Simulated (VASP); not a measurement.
# YGe2 with and without spin-orbit coupling, part 2 of 4

What does spin-orbit coupling change in YGe2, and what does it cost? All runs use LDA. Left out of this account: 1 further run (self-consistent run: a reference on another mesh). The start is a computed cell from the Materials Project.

VASP 6.6.1, plane waves and PAW; the level of theory is named at each step.

So far. Step 2 (Bands along the symmetry lines (LDA)): There is no gap at this level.

## (3) Bands along the symmetry lines (LDA + SOC)

This step: LDA, spin-orbit coupling; plane waves and PAW (Y_sv, Ge_d) (VASP 6.6.1).

Levels along the symmetry lines show where the bands peak and cross; KPOINTS_OPT computes them in the converged potential. Spin-orbit coupling needs spinors and the noncollinear program, where each band holds one electron.

Input file INCAR:

```
SYSTEM = YGe2
PREC = Accurate
ENCUT = 410
EDIFF = 1E-06
NELM = 100
ISMEAR = -1
SIGMA = 0.05
LREAL = .FALSE.
ALGO = Normal
GGA = CA
LNONCOLLINEAR = .TRUE.
MAGMOM = 0 0 0 0 0 0 0 0 0 0 0 0 0 0 0 0 0 0
NBANDS = 96
GGA_COMPAT = .FALSE.
LASPH = .TRUE.
LSORBIT = .TRUE.
LMAXMIX = 4
LORBIT = 11
LWAVE = .FALSE.
LCHARG = .FALSE.
KPAR = 4
```

Input file POSCAR:

```
YGe2
1.0
    0.0000000000     -3.9950320000      0.0000000000
   -3.9950320000      0.0000000000      0.0000000000
    1.9975160000     -1.9975160000     -8.3261140000
Y Ge
2 4
Direct
    0.5000000000      0.5000000000      0.0000000000
    0.2500000000      0.2500000000      0.5000000000
    0.8279860000      0.6720140000      0.3440280000
    0.0779860000      0.9220140000      0.8440280000
    0.6720140000      0.8279860000      0.6559720000
    0.9220140000      0.0779860000      0.1559720000
```

Input file KPOINTS:

```
Automatic mesh
0
Gamma
7 7 7
0 0 0
```

Input file KPOINTS_OPT:

```
Line mode
16
Line-mode
Reciprocal
  0.00000000   0.00000000   0.00000000 GAMMA
  0.50000000  -0.50000000   0.50000000 X

  0.50000000  -0.50000000   0.50000000 X
  0.52877835  -0.47122165   0.50000000 Y

  0.52877835  -0.47122165   0.50000000 Y
  0.52877835   0.00000000   0.26438917 S

  0.52877835   0.00000000   0.26438917 S
  0.00000000   0.00000000   0.00000000 GAMMA

  0.00000000   0.00000000   0.00000000 GAMMA
  0.00000000   0.00000000  -0.50000000 Z

  0.00000000   0.00000000  -0.50000000 Z
  0.47122165   0.00000000  -0.26438917 S1

  0.47122165   0.00000000  -0.26438917 S1
  0.50000000   0.00000000   0.00000000 N

  0.50000000   0.00000000   0.00000000 N
  0.50000000  -0.50000000   0.25000000 P

  0.50000000  -0.50000000   0.25000000 P
  0.47122165  -0.47122165  -0.02877835 Y1

  0.47122165  -0.47122165  -0.02877835 Y1
  0.00000000   0.00000000  -0.50000000 Z

  0.50000000  -0.50000000   0.50000000 X
  0.50000000  -0.50000000   0.25000000 P
```

PAW data sets: Y_sv and Ge_d (LDA family, release 64).

On the command line:

```sh
> mpirun -np 4 vasp_ncl
```

Output:

```text
[... set-up lines as in an earlier step ...]
 entering main loop
       N       E                     dE             d eps       ncg     rms          rms(c)
DAV:   1     0.104072151683E+04    0.10407E+04   -0.28445E+04  9752   0.337E+03
DAV:   2     0.181097660635E+03   -0.85962E+03   -0.81949E+03  7680   0.105E+03
DAV:   3    -0.142299513824E+02   -0.19533E+03   -0.18804E+03  7960   0.263E+02
DAV:   4    -0.384080474523E+02   -0.24178E+02   -0.23476E+02  9992   0.945E+01
DAV:   5    -0.401625244768E+02   -0.17545E+01   -0.17376E+01 11080   0.201E+01    0.322E+01
DAV:   6    -0.385509293141E+02    0.16116E+01   -0.35310E+00 12576   0.673E+00    0.221E+01
DAV:   7    -0.384009725531E+02    0.14996E+00   -0.26145E+00 10768   0.707E+00    0.753E+00
DAV:   8    -0.383606525428E+02    0.40320E-01   -0.30271E-01 11600   0.421E+00    0.237E+00
DAV:   9    -0.383371912970E+02    0.23461E-01   -0.24662E-01 10472   0.297E+00    0.716E-01
DAV:  10    -0.383354435028E+02    0.17478E-02   -0.41629E-02 10184   0.166E+00    0.185E-01
DAV:  11    -0.383355679922E+02   -0.12449E-03   -0.29146E-03  9816   0.438E-01    0.724E-02
DAV:  12    -0.383355809310E+02   -0.12939E-04   -0.28904E-04 10912   0.103E-01    0.210E-02
DAV:  13    -0.383355804383E+02    0.49268E-06   -0.20932E-05 10080   0.203E-02    0.125E-02
DAV:  14    -0.383355801875E+02    0.25078E-06   -0.32581E-06  7568   0.133E-02
   1 F= -.38335580E+02 E0= -.38325535E+02  d E =-.200899E-01  mag=    -0.0000    -0.0000    -0.0000
 Start KPOINTS_OPT (optional k-point list driver)
k-point batch [1-40\176]
       N       E                     dE             ncg
DAV:   1    -0.192784147203E+04   -0.77751E+05     9720
DAV:   2    -0.360591934917E+05   -0.34131E+05     7680
DAV:   3    -0.438474467291E+05   -0.77883E+04     8152
DAV:   4    -0.447721656112E+05   -0.92472E+03     9832
DAV:   5    -0.448291289636E+05   -0.56963E+02    10784
DAV:   6    -0.448313201774E+05   -0.21912E+01    11984
DAV:   7    -0.448313684853E+05   -0.48308E-01    10608
DAV:   8    -0.448313706944E+05   -0.22090E-02    11880
DAV:   9    -0.448313708056E+05   -0.11123E-03    10176
DAV:  10    -0.448313708133E+05   -0.76814E-05     6408
DAV:  11    -0.448313708141E+05   -0.78217E-06     5864
[...]
k-point batch [161-176\176]
       N       E                     dE             ncg
DAV:   1     0.391179281212E+05   -0.39402E+05     3864
DAV:   2     0.253454889701E+05   -0.13772E+05     3072
DAV:   3     0.222074799574E+05   -0.31380E+04     3264
DAV:   4     0.218497555373E+05   -0.35772E+03     3872
DAV:   5     0.218325012405E+05   -0.17254E+02     4128
DAV:   6     0.218316634464E+05   -0.83779E+00     4896
DAV:   7     0.218316515476E+05   -0.11899E-01     4192
DAV:   8     0.218316510790E+05   -0.46867E-03     4728
DAV:   9     0.218316510680E+05   -0.10938E-04     3872
DAV:  10     0.218316510677E+05   -0.35415E-06     2392
```

Run time: 9.2 min. Hardware: 4 MPI ranks of Intel Xeon 6975P-C (Granite Rapids), shared host; peak memory 4.1 GiB; 36 min of CPU time.

OUTCAR, selected parts (step 3):

```text
 Found     40 irreducible k-points:

   k-points           NKPTS =     40   k-points in BZ     NKDIM =     40   number of bands    NBANDS=     96

   NELECT =      78.0000    total number of electrons

 E-fermi :   5.3488

 k-point     1 :       0.0000    0.0000    0.0000
  band No.  band energies     occupation
    ...
     74       3.9958      1.00000
     75       4.6083      1.00000
     76       4.6083      1.00000
     77       4.8483      0.99996
     78       4.8483      0.99996
     79       5.7076      0.00076
     80       5.7076      0.00076
     81       6.9348      0.00000
     82       6.9348      0.00000
     83       7.0320      0.00000
    ...

 k-point     2 :       0.1429    0.0000    0.0000
  band No.  band energies     occupation
    ...
     74       4.0247      1.00000
     75       4.7271      1.00000
     76       4.7271      1.00000
     77       5.0677      0.99639
     78       5.0677      0.99639
     79       6.4228      0.00000
     80       6.4228      0.00000
     81       6.6242      0.00000
     82       6.6242      0.00000
     83       6.7265      0.00000
    ...

  Total       -4.9291083     -4.9291083     -4.3944029      0.0000000     -0.0000000      0.0000000
  in kB      -59.4286774    -59.4286774    -52.9819063      0.0000000     -0.0000000      0.0000000
  external PRESSURE =     -57.2797537 kB  Pullay stress =       0.0000000 kB

 POSITION                                       TOTAL-FORCE (eV/Angst)
 -----------------------------------------------------------------------------------
     -1.99752     -1.99752      0.00000         0.000000      0.000000      0.000000
      0.00000     -1.99752     -4.16306        -0.000000     -0.000000      0.000000
     -1.99752     -3.99503     -2.86442        -0.000000     -0.000000     -0.091503
     -1.99752     -1.99752     -7.02747        -0.000000      0.000000     -0.091503
     -1.99752     -3.99503     -5.46170        -0.000000     -0.000000      0.091503
     -0.00000     -3.99503     -1.29864         0.000000     -0.000000      0.091503
 -----------------------------------------------------------------------------------
    total drift:                               -0.000000     -0.000000     -0.000000

  FREE ENERGIE OF THE ION-ELECTRON SYSTEM (eV)
  ---------------------------------------------------
  free  energy   TOTEN  =       -38.3355801875 eV

  energy  without entropy=      -38.3154902726  energy(sigma->0) =      -38.32553523

 Spin-Orbit-Coupling matrix elements
 Ion:    1  E_soc:     -0.1035814
 Ion:    2  E_soc:     -0.1035814
 Ion:    3  E_soc:     -0.0200683
 Ion:    4  E_soc:     -0.0200683
 Ion:    5  E_soc:     -0.0200683
 Ion:    6  E_soc:     -0.0200683

 total charge
# of ion       s       p       d       f       tot
--------------------------------------------------
    1        2.156   6.255   1.002   0.027   9.440
    2        2.156   6.255   1.002   0.027   9.440
    3        1.190   1.180  10.021   0.000  12.391
    4        1.190   1.180  10.021   0.000  12.391
    5        1.190   1.180  10.021   0.000  12.391
    6        1.190   1.180  10.021   0.000  12.391
--------------------------------------------------
tot          9.072  17.231  42.087   0.054  68.444

 magnetization (x)
# of ion       s       p       d       f       tot
--------------------------------------------------
    1        0.000   0.000   0.000  -0.000   0.000
    2        0.000   0.000   0.000  -0.000   0.000
    3        0.000   0.000   0.000   0.000   0.000
    4        0.000   0.000   0.000   0.000   0.000
    5        0.000   0.000   0.000   0.000   0.000
    6       -0.000   0.000   0.000   0.000  -0.000
--------------------------------------------------
tot          0.000   0.000   0.000  -0.000   0.000

 magnetization (y)
# of ion       s       p       d       f       tot
--------------------------------------------------
    1        0.000   0.000  -0.000   0.000  -0.000
    2        0.000   0.000  -0.000   0.000  -0.000
    3        0.000   0.000   0.000   0.000   0.000
    4        0.000  -0.000   0.000   0.000  -0.000
    5        0.000  -0.000   0.000   0.000  -0.000
    6        0.000  -0.000   0.000   0.000  -0.000
--------------------------------------------------
tot          0.000  -0.000  -0.000   0.000  -0.000

 magnetization (z)
# of ion       s       p       d       f       tot
--------------------------------------------------
    1        0.000   0.000   0.000  -0.000   0.000
    2        0.000   0.000   0.000   0.000   0.000
    3        0.000   0.000   0.000   0.000   0.000
    4       -0.000   0.000   0.000   0.000  -0.000
    5        0.000   0.000   0.000   0.000   0.000
    6        0.000   0.000   0.000   0.000   0.000
--------------------------------------------------
tot          0.000   0.000   0.000  -0.000   0.000

[... 8 parts as in an earlier step ...]

[... 5 further parts left out ...]
```

At this level the cell is under a tension of 5.7 GPa, so at these settings it is away from equilibrium.

Numbers from this step:

- SCF cycles: 14
- bands: 96
- free energy (TOTEN): -38.34 eV
- energy at zero smearing: -38.33 eV
- Fermi energy: 5.349 eV
- pressure: -5.728 GPa

On-site spin-orbit energy by atom:

```tsv
atom	on-site spin-orbit energy (eV)
Y1	-0.104
Y2	-0.104
Ge3	-0.020
Ge4	-0.020
Ge5	-0.020
Ge6	-0.020
```

Electronic bands along the path, in eV, zero at the Fermi level; # counts the bands kept:

```tsv
point	#15	#16	#17	#18	#19	#20	#21	#22
Γ	-0.74	-0.74	-0.50	-0.50	0.36	0.36	1.59	1.59
0.47 of the way	-1.02	-1.02	-0.17	-0.17	0.16	0.16	0.60	0.60
X	-2.49	-2.49	-1.00	-1.00	-1.00	-1.00	1.80	1.80
0.53 of the way	-2.47	-2.47	-1.00	-1.00	-1.00	-1.00	1.80	1.80
Y	-2.43	-2.43	-1.01	-1.01	-1.00	-1.00	1.79	1.79
0.47 of the way	-1.86	-1.86	-1.09	-1.09	0.25	0.25	1.08	1.08
S	-0.60	-0.60	-0.19	-0.19	0.21	0.21	0.68	0.68
0.47 of the way	-0.68	-0.68	-0.60	-0.60	0.90	0.90	1.03	1.03
Γ	-0.74	-0.74	-0.50	-0.50	0.36	0.36	1.59	1.59
0.53 of the way	-0.80	-0.80	-0.63	-0.63	0.86	0.86	1.68	1.68
Z	-1.13	-1.13	0.29	0.29	0.29	0.29	1.64	1.64
0.47 of the way	0.00	0.00	0.06	0.06	0.26	0.26	0.73	0.73
S1	-0.60	-0.60	-0.19	-0.19	0.21	0.21	0.68	0.68
0.47 of the way	-1.09	-1.09	0.18	0.18	0.34	0.34	0.69	0.69
N	-1.13	-1.13	0.43	0.43	0.48	0.48	0.74	0.74
0.47 of the way	-1.63	-1.63	-1.46	-1.46	0.43	0.43	1.10	1.10
P	-2.46	-2.46	-1.03	-1.03	-1.00	-1.00	2.00	2.00
0.53 of the way	-2.45	-2.45	-1.05	-1.05	-0.97	-0.97	1.86	1.86
Y1	-2.43	-2.43	-1.01	-1.01	-1.00	-1.00	1.79	1.79
0.47 of the way	-1.60	-1.60	0.26	0.26	0.30	0.30	1.73	1.73
Z	-1.13	-1.13	0.29	0.29	0.29	0.29	1.64	1.64
jump to X	-2.49	-2.49	-1.00	-1.00	-1.00	-1.00	1.80	1.80
0.47 of the way	-2.48	-2.48	-1.02	-1.02	-1.00	-1.00	1.86	1.86
P	-2.46	-2.46	-1.03	-1.03	-1.00	-1.00	2.00	2.00
```

Of the projections kept (Y, Ge), the largest for each band there; the rest of the weight can lie on other orbitals:

```tsv
point	#15	#16	#17	#18	#19	#20	#21	#22
Γ	Y 0.81	Y 0.81	Y 0.91	Y 0.91	Ge 0.74	Ge 0.74	Y 0.66	Y 0.66
X	Ge 0.57	Ge 0.57	Ge 0.65	Ge 0.65	Ge 0.65	Ge 0.65	Y 0.68	Y 0.68
Y	Ge 0.57	Ge 0.57	Ge 0.65	Ge 0.65	Ge 0.65	Ge 0.65	Y 0.68	Y 0.68
S	Ge 0.64	Ge 0.64	Y 0.59	Y 0.59	Ge 0.69	Ge 0.69	Ge 0.60	Ge 0.60
Γ	Y 0.81	Y 0.81	Y 0.91	Y 0.91	Ge 0.74	Ge 0.74	Y 0.66	Y 0.66
Z	Y 0.55	Y 0.55	Ge 0.54	Ge 0.54	Ge 0.54	Ge 0.54	Ge 0.69	Ge 0.69
```

Force by atom:

```tsv
atom	x (eV/Å)	y (eV/Å)	z (eV/Å)	size
Y1	0.0000	0.0000	0.0000	0.0000
Y2	0.0000	0.0000	0.0000	0.0000
Ge3	0.0000	0.0000	-0.0915	0.0915
Ge4	0.0000	0.0000	-0.0915	0.0915
Ge5	0.0000	0.0000	0.0915	0.0915
Ge6	0.0000	0.0000	0.0915	0.0915
```

There is no gap at this level. Without the coupling there was no gap either. The run took 5.4 times the core time, with 96 spinor bands against 58.

## (4) Density of states (LDA)

This step: LDA; plane waves and PAW (Y_sv, Ge_d) (VASP 6.6.1).

Here the states are counted by energy and projected on the atoms.

Input file INCAR:

```
SYSTEM = YGe2
PREC = Accurate
ENCUT = 410
EDIFF = 1E-06
NELM = 100
ISMEAR = -5
SIGMA = 0.05
LREAL = .FALSE.
ALGO = Normal
GGA = CA
NBANDS = 58
LASPH = .TRUE.
LORBIT = 11
LWAVE = .FALSE.
LCHARG = .FALSE.
KPAR = 4
NEDOS = 2001
```

POSCAR is that of step 3.

KPOINTS is that of step 3.

On the command line:

```sh
> mpirun -np 4 vasp_std
```

Output:

```text
[... set-up lines as in an earlier step ...]
 entering main loop
       N       E                     dE             d eps       ncg     rms          rms(c)
DAV:   1     0.765124370859E+03    0.76512E+03   -0.29903E+04  6100   0.278E+03
DAV:   2     0.108193188521E+03   -0.65693E+03   -0.61614E+03  4640   0.764E+02
DAV:   3    -0.276341393962E+02   -0.13583E+03   -0.13245E+03  5088   0.189E+02
DAV:   4    -0.396332328536E+02   -0.11999E+02   -0.11805E+02  7096   0.569E+01
DAV:   5    -0.400587922145E+02   -0.42556E+00   -0.42302E+00  6032   0.101E+01    0.310E+01
DAV:   6    -0.384185681128E+02    0.16402E+01   -0.13460E+00  7304   0.486E+00    0.217E+01
DAV:   7    -0.383029454672E+02    0.11562E+00   -0.16085E+00  6536   0.636E+00    0.380E+00
DAV:   8    -0.381925465508E+02    0.11040E+00   -0.52567E-01  5794   0.472E+00    0.902E-01
DAV:   9    -0.381848186386E+02    0.77279E-02   -0.71318E-02  6108   0.199E+00    0.756E-01
DAV:  10    -0.381850279685E+02   -0.20933E-03   -0.39915E-03  5926   0.405E-01    0.264E-01
DAV:  11    -0.381849016751E+02    0.12629E-03   -0.48212E-04  5342   0.130E-01    0.249E-02
DAV:  12    -0.381848935394E+02    0.81357E-05   -0.40121E-05  6184   0.437E-02    0.152E-02
DAV:  13    -0.381848957072E+02   -0.21678E-05   -0.35344E-06  4968   0.143E-02    0.146E-02
DAV:  14    -0.381848943353E+02    0.13718E-05   -0.86663E-07  3514   0.761E-03    0.295E-03
DAV:  15    -0.381848942490E+02    0.86347E-07   -0.23599E-07  2738   0.274E-03
   1 F= -.38184894E+02 E0= -.38184894E+02  d E =0.000000E+00
 -----------------------------------------------------------------------------
|                                                                             |
|           W    W    AA    RRRRR   N    N  II  N    N   GGGG   !!!           |
|           W    W   A  A   R    R  NN   N  II  NN   N  G    G  !!!           |
|           W    W  A    A  R    R  N N  N  II  N N  N  G       !!!           |
|           W WW W  AAAAAA  RRRRR   N  N N  II  N  N N  G  GGG   !            |
|           WW  WW  A    A  R   R   N   NN  II  N   NN  G    G                |
|           W    W  A    A  R    R  N    N  II  N    N   GGGG   !!!           |
|                                                                             |
|     Tetrahedron method does not include variations of the Fermi             |
|     occupations, so forces and stress will be inaccurate. We suggest        |
|     using a different smearing scheme ISMEAR = 1 or 2 for metals in         |
|     relaxations.                                                            |
|                                                                             |
 -----------------------------------------------------------------------------
```

It took 32 s on 4 MPI ranks; peak memory 1.2 GiB.

From OUTCAR (step 4):

```text
 Found     40 irreducible k-points:

   NELECT =      78.0000    total number of electrons

 E-fermi :   5.2666

 k-point     1 :       0.0000    0.0000    0.0000
  band No.  band energies     occupation
    ...
     35       3.2096      2.00000
     36       3.9831      2.00000
     37       3.9831      2.00000
     38       4.6086      2.01149
     39       4.8507      2.09127
     40       5.7080      0.00000
     41       6.9429      0.00000
     42       7.0504      0.00000
     43       7.0504      0.00000
     44       7.2061      0.00000
    ...

 k-point     2 :       0.1429    0.0000    0.0000
  band No.  band energies     occupation
    ...
     35       3.0899      2.00000
     36       3.1795      2.00000
     37       4.0282      2.00000
     38       4.7288      2.00489
     39       5.0702      2.03601
     40       6.4288      0.00000
     41       6.6227      0.00000
     42       6.7306      0.00000
     43       6.7767      0.00000
     44       6.9874      0.00000
    ...

  Total       -4.7966129     -4.7966129     -4.7382365      0.0000000     -0.0000000      0.0000000
  in kB      -57.8312234    -57.8312234    -57.1273972      0.0000000     -0.0000000      0.0000000
  external PRESSURE =     -57.5966147 kB  Pullay stress =       0.0000000 kB

 POSITION                                       TOTAL-FORCE (eV/Angst)
 -----------------------------------------------------------------------------------
     -1.99752     -1.99752      0.00000         0.000000      0.000000      0.000000
      0.00000     -1.99752     -4.16306         0.000000     -0.000000      0.000000
     -1.99752     -3.99503     -2.86442        -0.000000     -0.000000     -0.068876
     -1.99752     -1.99752     -7.02747         0.000000      0.000000     -0.068876
     -1.99752     -3.99503     -5.46170        -0.000000     -0.000000      0.068876
     -0.00000     -3.99503     -1.29864         0.000000      0.000000      0.068876
 -----------------------------------------------------------------------------------
    total drift:                               -0.000000     -0.000000     -0.000000

  FREE ENERGIE OF THE ION-ELECTRON SYSTEM (eV)
  ---------------------------------------------------
  free  energy   TOTEN  =       -38.1848942490 eV

  energy  without entropy=      -38.1848942490  energy(sigma->0) =      -38.18489425

 total charge
# of ion       s       p       d       f       tot
--------------------------------------------------
    1        2.156   6.246   1.002   0.027   9.430
    2        2.156   6.246   1.002   0.027   9.430
    3        1.189   1.181  10.021   0.000  12.391
    4        1.189   1.181  10.021   0.000  12.391
    5        1.189   1.181  10.021   0.000  12.391
    6        1.189   1.181  10.021   0.000  12.391
--------------------------------------------------
tot          9.068  17.216  42.087   0.054  68.425

[... 9 parts as in an earlier step ...]

[... 5 further parts left out ...]
```

With tetrahedra the forces and stress of a metal are not exact derivatives of the energy.

Numbers from this step:

```yaml
scf_cycles: 15
bands: 58
free_energy_toten: -38.18 eV
fermi_energy: 5.267 eV
pressure: -5.760 GPa
dos_at_the_fermi_level: 2.281 states/eV/cell
```

The density of states has structure finer than the step of the table below, so its rows give means over 0.5 eV, whole bins alone (the curve runs from -12.0 to 2.42 eV). Peaks (eV: height): total -4.17: 5.58, -2.09: 5.37, 1.64: 5.66, 2.33: 8.73; Y d 2.33: 4.10; Ge p -4.17: 2.16, -3.39: 1.21, -2.09: 1.59, -1.23: 1.20; Ge s -10.67: 1.73, -9.46: 1.42, -8.51: 1.32, -6.34: 1.39; Y p -4.17: 0.230, -2.09: 0.343, -1.31: 0.188, 1.72: 0.2.

States under -12.0 eV and over 2.4 eV are left out. Density of states against energy, zero at the Fermi level; means over each step; values in states/eV/cell:

```tsv
energy (eV)	total	Y d	Ge p	Ge s	Y p	Ge d	Y s
-11.5	0.506	6.2e-4	0.00432	0.283	0.00575	0.00189	0.0126
-11.0	1.38	0.00549	0.0214	0.788	0.0307	0.00654	0.0208
-10.5	2.21	0.0198	0.0517	1.28	0.0595	0.0125	0.0158
-10.0	1.73	0.0264	0.0688	0.976	0.0394	0.0103	0.00866
-9.5	1.92	0.0406	0.101	1.06	0.0372	0.0125	0.00714
-9.0	0.333	0.00803	0.0207	0.179	0.00594	0.00214	0.00160
-8.5	1.99	0.0423	0.167	1.03	0.0415	0.0131	0.0141
-8.0	1.32	0.0324	0.127	0.672	0.0200	0.00954	0.00669
-7.5	0.622	0.0158	0.0682	0.306	0.0109	0.00471	0.00398
-7.0	0.556	0.0113	0.0735	0.275	0.00596	0.00433	0.00157
-6.5	1.84	0.0483	0.287	0.805	0.0328	0.0124	0.0144
-6.0	0.960	0.0280	0.152	0.409	0.0141	0.00782	0.0107
-5.5	0.366	0.0124	0.0542	0.161	0.00471	0.00379	0.00355
-5.0	0.209	0.00731	0.0333	0.0831	0.00287	0.00212	0.00390
-4.5	1.48	0.0553	0.464	0.0706	0.0436	0.00952	0.0879
-4.0	3.20	0.162	1.19	0.0773	0.132	0.0222	0.101
-3.5	2.92	0.170	0.992	0.0940	0.124	0.0319	0.0963
-3.0	2.61	0.192	0.890	0.0757	0.123	0.0315	0.0648
-2.5	2.78	0.272	0.880	0.0859	0.169	0.0396	0.0500
-2.0	4.33	0.566	1.22	0.179	0.277	0.0770	0.0501
-1.5	3.65	0.637	0.987	0.164	0.177	0.0764	0.0262
-1.0	3.27	0.686	0.810	0.175	0.115	0.0805	0.0235
-0.5	2.47	0.619	0.506	0.166	0.0747	0.0750	0.0177
0.0	2.28	0.626	0.428	0.168	0.0558	0.0768	0.0228
0.5	2.26	0.660	0.412	0.132	0.0533	0.0905	0.0339
1.0	3.31	1.04	0.561	0.162	0.114	0.151	0.0562
1.5	4.13	1.46	0.631	0.195	0.145	0.177	0.0863
2.0	5.71	2.41	0.602	0.261	0.150	0.221	0.228
```

Force by atom:

```tsv
atom	x (eV/Å)	y (eV/Å)	z (eV/Å)	size
Y1	0.0000	0.0000	0.0000	0.0000
Y2	0.0000	0.0000	0.0000	0.0000
Ge3	0.0000	0.0000	-0.0689	0.0689
Ge4	0.0000	0.0000	-0.0689	0.0689
Ge5	0.0000	0.0000	0.0689	0.0689
Ge6	0.0000	0.0000	0.0689	0.0689
```

Of the states within 0.3 eV of the Fermi level, the largest shares in the PAW spheres are Y d 27 %, Ge p 19 % and Ge s 7 %. The rest lies in smaller channels or between the spheres.

(Continued in part 3 of 4.)

[Lines on the potential files, build, host, timing and source positions are cut from VASP's logs without a mark.]

[Logs are printed without paths, hosts, clocks, repeated set-up lines and the standing remarks that a program may print on its own settings, such as how far it seeks lower states.]

[Hosts, paths, dates, database ids (printed as entryN), source tags and the programs' standing remarks are cut or masked in the printed files.]

[A measured line is paired with the nearest computed mode of its activity, which favours agreement.]

[In band tables of VASP the shares of atoms and orbitals are scaled to a sum of 1 inside the atoms' spheres.]
